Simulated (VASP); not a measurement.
# Sr2YC6 (Fm-3m) in VASP: a series of runs

The runs below take Sr2YC6 through single point, relaxation of cell and atoms, with PBE.

All numbers are computed with VASP 6.6.1; they aren't measurements. Logs are shortened: lines on timing, memory, paths and dates and some standing lists are left out, and cuts for length are marked.

### Step 1. The cell of the first run

The structure is cubic, space group Fm-3m (No. 225). Conventional cell: a = 7.675 Å, b = 7.675 Å, c = 7.675 Å, α = 90.00°, β = 90.00°, γ = 90.00°. Sr (site symmetry -43m) has 12 C at 2.80 Å as nearest neighbours. Y (site symmetry m-3m) has 6 C at 2.62 Å as nearest neighbours. C (site symmetry 4mm) is surrounded by 4 C at 1.72 Å.

The cell was built by a generator and needn't be a form met in nature.

### Step 2. Single point, PBE (species swapped into the Cs2ReCl6 type (Fm-3m, No. 225))

Input file INCAR:

```
PREC = Accurate
ENCUT = 520
EDIFF = 1E-6
ISMEAR = 0
SIGMA = 0.1
LREAL = F
LASPH = T
NELM = 100
ALGO = Fast
ISIF = 2
LWAVE = F
LCHARG = T
GGA = PE
LELF = T
LVHAR = T
NBANDS = 38
```

Input file KPOINTS:

```
Automatic mesh
0
Gamma
  8 8 8
```

Input file POSCAR:

```
Sr2YC6
1.0
    0.0000000000      3.8376185121      3.8376185121
    3.8376185121      0.0000000000      3.8376185121
    3.8376185121      3.8376185121      0.0000000000
Sr Y C
2 1 6
Direct
    0.7500000000      0.7500000000      0.7500000000
    0.2500000000      0.2500000000      0.2500000000
    0.0000000000      0.0000000000      0.0000000000
    0.6585657650      0.3414342350      0.3414342350
    0.3414342350      0.6585657650      0.3414342350
    0.3414342350      0.6585657650      0.6585657650
    0.6585657650      0.6585657650      0.3414342350
    0.3414342350      0.3414342350      0.6585657650
    0.6585657650      0.3414342350      0.6585657650
```

Potentials or basis: VASP PAW PBE potentials, release 64 (Sr_sv, Y_sv, C).

Started as:

```sh
> cat potpaw_PBE.64/Sr_sv/POTCAR potpaw_PBE.64/Y_sv/POTCAR potpaw_PBE.64/C/POTCAR > POTCAR
> mpirun -np 1 vasp_std > vasp.out
```

OUTCAR:

```text
PREC = Accurate
   ENCUT = 520
   EDIFF = 1E-6
   ISMEAR = 0
   LREAL = F
   LASPH = T
   NELM = 100
   ISIF = 2
   GGA = PE

 ion  position               nearest neighbor table
   1  0.750  0.750  0.750-   5 2.80   6 2.80   8 2.80   4 2.80   8 2.80   9 2.80   4 2.80   5 2.80
                             7 2.80   6 2.80   7 2.80   9 2.80   3 3.32   3 3.32   3 3.32   3 3.32
   2  0.250  0.250  0.250-   4 2.80   5 2.80   8 2.80   6 2.80   8 2.80   9 2.80   5 2.80   6 2.80
                             7 2.80   4 2.80   7 2.80   9 2.80   3 3.32   3 3.32   3 3.32   3 3.32
   3  0.000  0.000  0.000-   4 2.62   5 2.62   6 2.62   7 2.62   8 2.62   9 2.62   1 3.32   1 3.32
                             1 3.32   2 3.32   2 3.32   2 3.32   2 3.32   1 3.32
   4  0.659  0.341  0.341-   5 1.72   7 1.72   8 1.72   9 1.72   3 2.62   2 2.80   2 2.80   1 2.80
                             1 2.80
   5  0.341  0.659  0.341-   4 1.72   6 1.72   7 1.72   8 1.72   3 2.62   2 2.80   2 2.80   1 2.80
                             1 2.80
   6  0.341  0.659  0.659-   5 1.72   7 1.72   8 1.72   9 1.72   3 2.62   1 2.80   2 2.80   2 2.80
                             1 2.80
   7  0.659  0.659  0.341-   4 1.72   5 1.72   6 1.72   9 1.72   3 2.62   1 2.80   2 2.80   2 2.80
                             1 2.80
   8  0.341  0.341  0.659-   4 1.72   5 1.72   6 1.72   9 1.72   3 2.62   2 2.80   2 2.80   1 2.80
                             1 2.80
   9  0.659  0.341  0.659-   4 1.72   6 1.72   7 1.72   8 1.72   3 2.62   1 2.80   2 2.80   2 2.80
                             1 2.80

  LATTYP: Found a face centered cubic cell.
 ALAT       =     7.6752370242

  Lattice vectors:

 A1 = (   0.0000000000,   3.8376185121,   3.8376185121)
 A2 = (   3.8376185121,   0.0000000000,   3.8376185121)
 A3 = (   3.8376185121,   3.8376185121,   0.0000000000)

Analysis of symmetry for initial positions (statically):
=====================================================================
 Subroutine PRICEL returns:
 Original cell was already a primitive cell.

 Routine SETGRP: Setting up the symmetry group for a
 face centered cubic supercell.

 Subroutine GETGRP returns: Found 48 space group operations
 (whereof 48 operations were pure point group operations)
 out of a pool of 48 trial point group operations.

The static configuration has the point symmetry O_h .

Analysis of symmetry for dynamics (positions and initial velocities):
=====================================================================
 Subroutine PRICEL returns:
 Original cell was already a primitive cell.

 Routine SETGRP: Setting up the symmetry group for a
 face centered cubic supercell.

[... 130 lines left out ...]
   NUPDOWN=      -1.0000    fix difference up-down
   EMIN   =  10.00;   EMAX   =-10.00  energy-range for DOS
   EFERMI =   0.00;   METHOD = LEGACY
   ISMEAR =     0;   SIGMA  =   0.10  broadening in eV -4-tet -1-fermi 0-gaus
   EFERMI_NEDOS =   21; number of points for ismear=-14 and -15
   IALGO  =     68    algorithm
   IMIX   =      4    mixing-type and parameters
     AMIX     =   0.40;   BMIX     =  1.00
     AMIX_MAG =   1.60;   BMIX_MAG =  1.00
  volume/ion in A,a.u.               =      12.56        84.76
  Fermi-wavevector in a.u.,A,eV,Ry     =   1.287629  2.433265 22.558286  1.657987
  Thomas-Fermi vector in A             =   2.419631
   LORBIT       =      0    0 simple, 1 ext, 2 COOP (PROOUT), +10 PAW based schemes
   GGA     = PE    functional components
   LHFCALC =     F    Hartree Fock is set to
   AEXX    =    0.0000 exact exchange contribution
   IVDW    =     0    specifies the selected vdW correction
   LEPSILON=     F    determine dielectric tensor
   LRPA    =     F    only Hartree local field effects (RPA)
 non-spin polarized calculation
 RMM-DIIS sequential band-by-band and
 Gauss-broadening in eV      SIGMA  =   0.10
  energy-cutoff  :      520.00
  volume of cell :      113.04
 maximum number of plane-waves:      3071
   NGX = 21   NGY = 21   NGZ = 21

 number of electron      55.0000001 magnetization

 Free energy of the ion-electron system (eV)
  ---------------------------------------------------
  ext. energy  EPLUGINS =         0.00000000
  ---------------------------------------------------
  free energy    TOTEN  =       -56.65800861 eV

  energy without entropy =      -56.63249462  energy(sigma->0) =      -56.64525162

 E-fermi :   6.5009     XC(G=0): -11.1656

 val. band max:        6.4819792264   @ k =  -0.2500   0.3750   0.1250
 cond. band min:       6.5099545398   @ k =  -0.3750   0.3750   0.0000
 fundamental gap:      0.0279753134
 Fermi energy:         6.5008853355

 k-point     1 :       0.0000    0.0000    0.0000
  band No.  band energies     occupation
      1     -36.1898      2.00000
      2     -28.7304      2.00000
      3     -28.6543      2.00000
      4     -16.3313      2.00000
      5     -16.3313      2.00000
      6     -16.3313      2.00000
[... 973 lines left out ...]
     37      11.0389      0.00000
     38      11.1276      0.00000

 [... further k-points ...]

------------------------ aborting loop because EDIFF is reached ----------------------------------------

  FORCE on cell =-STRESS in cart. coord.  units (eV):
  Direction    XX          YY          ZZ          XY          YZ          ZX
  --------------------------------------------------------------------------------------
  -------------------------------------------------------------------------------------
  Total        0.3359883      0.3359883      0.3359883      0.0000000     -0.0000000      0.0000000
  in kB        4.7623280      4.7623280      4.7623280      0.0000000     -0.0000000      0.0000000
  external PRESSURE =       4.7623280 kB  Pullay stress =       0.0000000 kB

 VOLUME and BASIS-vectors are now :
 -----------------------------------------------------------------------------
  energy-cutoff  :      520.00
  volume of cell :      113.04
      direct lattice vectors                 reciprocal lattice vectors
     0.000000000  3.837618512  3.837618512    -0.130289136  0.130289136  0.130289136
     3.837618512  0.000000000  3.837618512     0.130289136 -0.130289136  0.130289136
     3.837618512  3.837618512  0.000000000     0.130289136  0.130289136 -0.130289136

 POSITION                                       TOTAL-FORCE (eV/Angst)
 -----------------------------------------------------------------------------------
      5.75643      5.75643      5.75643        -0.000000      0.000000     -0.000000
      1.91881      1.91881      1.91881         0.000000      0.000000     -0.000000
      0.00000      0.00000      0.00000         0.000000      0.000000     -0.000000
      2.62059      3.83762      3.83762        -0.031654      0.000000     -0.000000
      3.83762      2.62059      3.83762         0.000000     -0.031654     -0.000000
      5.05465      3.83762      3.83762         0.031654      0.000000     -0.000000
      3.83762      3.83762      5.05465         0.000000      0.000000      0.031654
      3.83762      3.83762      2.62059         0.000000      0.000000     -0.031654
      3.83762      5.05465      3.83762         0.000000      0.031654     -0.000000
 -----------------------------------------------------------------------------------
    total drift:                                0.000000      0.000000      0.000000

  FREE ENERGIE OF THE ION-ELECTRON SYSTEM (eV)
  ---------------------------------------------------
  free  energy   TOTEN  =       -56.6580086121 eV

  energy  without entropy=      -56.6324946233  energy(sigma->0) =      -56.64525162
```

OSZICAR:

```text
N       E                     dE             d eps       ncg     rms          rms(c)
DAV:   1     0.276154627831E+03    0.27615E+03   -0.28049E+04  2204   0.139E+03
DAV:   2    -0.392117906609E+02   -0.31537E+03   -0.30671E+03  2730   0.305E+02
DAV:   3    -0.593158371583E+02   -0.20104E+02   -0.19906E+02  3192   0.633E+01
[... 46 lines left out ...]
RMM:  50    -0.566580048472E+02   -0.11345E-05   -0.14074E-05  2061   0.988E-03    0.131E-02
RMM:  51    -0.566580060229E+02   -0.11758E-05   -0.13621E-05  1940   0.945E-03    0.146E-02
RMM:  52    -0.566580069620E+02   -0.93906E-06   -0.11383E-05  1449   0.842E-03    0.150E-02
RMM:  53    -0.566580078457E+02   -0.88376E-06   -0.10951E-05  1381   0.795E-03    0.150E-02
RMM:  54    -0.566580086121E+02   -0.76636E-06   -0.96892E-06  1440   0.763E-03
   1 F= -.56658009E+02 E0= -.56645252E+02  d E =-.255140E-01
```

Run time: 8.2 min. Hardware: 1 thread of Intel Xeon Platinum 8488C (Sapphire Rapids), shared host; peak memory 0.32 GiB.

Results:

* Free energy: -56.6580 eV
* Pressure: 0.5 GPa
* Largest force: 0.032 eV/Å
* Band gap on the k mesh: none (metal or under the smearing width)

Forces in eV/Å, atoms in the order of the input:
```
Sr   0.000  0.000  0.000
Sr   0.000  0.000  0.000
Y    0.000  0.000  0.000
C   -0.032  0.000  0.000
C    0.000 -0.032  0.000
C    0.032  0.000  0.000
C    0.000  0.000  0.032
C    0.000  0.000 -0.032
C    0.000  0.032  0.000
```

### Step 3. Relaxation of cell and atoms, PBE (species swapped into the Cs2ReCl6 type (Fm-3m, No. 225))

Input file INCAR:

```
  ALGO = Fast
  EDIFF = 1E-7
  EDIFFG = -0.01
  ENCUT = 600
  GGA = PE
  IBRION = 2
  ISIF = 3
  ISMEAR = 0
  LASPH = True
  LCHARG = False
  LREAL = False
  LWAVE = False
  NELM = 80
  NSW = 100
  PREC = Accurate
  SIGMA = 0.1
```

Input file KPOINTS:

```
k-points
0
Gamma
  8 8 8
```

Input file POSCAR:

```
Sr2YC6
1.0
    0.0000000000      3.8412326430      3.8412326430
    3.8412326430      0.0000000000      3.8412326430
    3.8412326430      3.8412326430      0.0000000000
Sr Y C
2 1 6
Direct
    0.7500000000      0.7500000000      0.7500000000
    0.2500000000      0.2500000000      0.2500000000
    0.0000000000      0.0000000000      0.0000000000
    0.6584262066      0.3415737934      0.3415737934
    0.3415737934      0.6584262066      0.3415737934
    0.3415737934      0.6584262066      0.6584262066
    0.6584262066      0.6584262066      0.3415737934
    0.3415737934      0.3415737934      0.6584262066
    0.6584262066      0.3415737934      0.6584262066
```

Potentials or basis: VASP PAW PBE potentials, release 64 (Sr_sv, Y_sv, C).

Started as:

```sh
> cat potpaw_PBE.64/Sr_sv/POTCAR potpaw_PBE.64/Y_sv/POTCAR potpaw_PBE.64/C/POTCAR > POTCAR
> mpirun -np 1 vasp_std > vasp.out
```

OUTCAR:

```text
EDIFF = 1E-7
   EDIFFG = -0.01
   ENCUT = 600
   GGA = PE
   IBRION = 2
   ISIF = 3
   ISMEAR = 0
   LASPH = True
   LREAL = False
   NELM = 80
   NSW = 100
   PREC = Accurate

 ion  position               nearest neighbor table
   1  0.750  0.750  0.750-   5 2.81   6 2.81   8 2.81   4 2.81   8 2.81   9 2.81   4 2.81   5 2.81
                             7 2.81   6 2.81   7 2.81   9 2.81   3 3.33   3 3.33   3 3.33   3 3.33
   2  0.250  0.250  0.250-   4 2.81   5 2.81   8 2.81   6 2.81   8 2.81   9 2.81   5 2.81   6 2.81
                             7 2.81   4 2.81   7 2.81   9 2.81   3 3.33   3 3.33   3 3.33   3 3.33
   3  0.000  0.000  0.000-   4 2.62   5 2.62   6 2.62   7 2.62   8 2.62   9 2.62   1 3.33   2 3.33
                             1 3.33   1 3.33   1 3.33   2 3.33   2 3.33   2 3.33
   4  0.658  0.342  0.342-   5 1.72   7 1.72   8 1.72   9 1.72   3 2.62   2 2.81   2 2.81   1 2.81
                             1 2.81
   5  0.342  0.658  0.342-   4 1.72   6 1.72   7 1.72   8 1.72   3 2.62   2 2.81   2 2.81   1 2.81
                             1 2.81
   6  0.342  0.658  0.658-   5 1.72   7 1.72   8 1.72   9 1.72   3 2.62   1 2.81   2 2.81   2 2.81
                             1 2.81
   7  0.658  0.658  0.342-   4 1.72   5 1.72   6 1.72   9 1.72   3 2.62   1 2.81   2 2.81   2 2.81
                             1 2.81
   8  0.342  0.342  0.658-   4 1.72   5 1.72   6 1.72   9 1.72   3 2.62   2 2.81   2 2.81   1 2.81
                             1 2.81
   9  0.658  0.342  0.658-   4 1.72   6 1.72   7 1.72   8 1.72   3 2.62   1 2.81   2 2.81   2 2.81
                             1 2.81

  LATTYP: Found a face centered cubic cell.
 ALAT       =     7.6824652860

  Lattice vectors:

[... 248 lines left out ...]
  in kB       -1.6398102     -1.6398102     -1.6398102      0.0000000      0.0000000      0.0000000
  external PRESSURE =      -1.6398102 kB  Pullay stress =       0.0000000 kB
[... 30 lines left out ...]
--------------------------------------- Ionic step        3  -------------------------------------------

 number of electron      55.0000000 magnetization

 Free energy of the ion-electron system (eV)
  ---------------------------------------------------
  ext. energy  EPLUGINS =         0.00000000
  ---------------------------------------------------
  free energy    TOTEN  =       -56.66276594 eV

  energy without entropy =      -56.63731569  energy(sigma->0) =      -56.65004081

 E-fermi :   6.4739     XC(G=0): -11.1500

 val. band max:        6.4548857732   @ k =  -0.2500   0.3750   0.1250
 cond. band min:       6.4827673360   @ k =  -0.3750   0.3750   0.0000
 fundamental gap:      0.0278815627
 Fermi energy:         6.4738809159

 k-point     1 :       0.0000    0.0000    0.0000
  band No.  band energies     occupation
      1     -36.2257      2.00000
      2     -28.7623      2.00000
      3     -28.6873      2.00000
      4     -16.3646      2.00000
      5     -16.3646      2.00000
      6     -16.3646      2.00000
[... 853 lines left out ...]
     32       9.4406      0.00000
     33      10.1004      0.00000

 [... further k-points ...]

------------------------ aborting loop because EDIFF is reached ----------------------------------------

  FORCE on cell =-STRESS in cart. coord.  units (eV):
  Direction    XX          YY          ZZ          XY          YZ          ZX
  --------------------------------------------------------------------------------------
  -------------------------------------------------------------------------------------
  Total       -0.0470252     -0.0470252     -0.0470252      0.0000000     -0.0000000      0.0000000
  in kB       -0.6643324     -0.6643324     -0.6643324      0.0000000     -0.0000000      0.0000000
  external PRESSURE =      -0.6643324 kB  Pullay stress =       0.0000000 kB
[... 24 lines left out ...]
  FREE ENERGIE OF THE ION-ELECTRON SYSTEM (eV)
  ---------------------------------------------------
  free  energy   TOTEN  =       -56.6627659383 eV

  energy  without entropy=      -56.6373156874  energy(sigma->0) =      -56.65004081

 reached required accuracy - stopping structural energy minimisation
```

It took 18 min on 1 thread of Intel Xeon Platinum 8488C (Sapphire Rapids), shared host; peak memory 0.45 GiB.

What came out:

| Property | Result |
| --- | --- |
| Free energy | -56.6628 eV |
| Relaxed volume | 12.60 Å³/atom |
| Relaxed cell | a = 5.433 Å, b = 5.433 Å, c = 5.433 Å, α = 60.00°, β = 60.00°, γ = 60.00° |
| Space group after relaxing (to 0.05 Å) | Fm-3m (No. 225) |
| Energy gained by relaxing | 0.0 meV/atom |
| Ionic steps | 3 |
| Pressure after relaxing | -0.1 GPa |
| Band gap on the k mesh | none (metal or under the smearing width) |

Step by step:
| step | energy change (eV) | largest force (eV/Å) | pressure (GPa) | volume (Å³) |
| --- | --- | --- | --- | --- |
| 1 | 0.0000 | 0.0363 | 0.07 | 113.36 |
| 2 | -0.0001 | 0.0263 | -0.16 | 113.45 |
| 3 | -0.0001 | 0.0005 | -0.07 | 113.41 |

Final structure:
```xyz
9
Lattice="0.0000 3.8419 3.8419 3.8419 0.0000 3.8419 3.8419 3.8419 0.0000" Properties=species:S:1:pos:R:3 pbc="T T T"
Sr    5.7628    5.7628    5.7628
Sr    1.9209    1.9209    1.9209
Y     0.0000    0.0000    0.0000
C     2.6235    3.8419    3.8419
C     3.8419    2.6235    3.8419
C     5.0602    3.8419    3.8419
C     3.8419    3.8419    5.0602
C     3.8419    3.8419    2.6235
C     3.8419    5.0602    3.8419
```

[end of part 1 of 2]
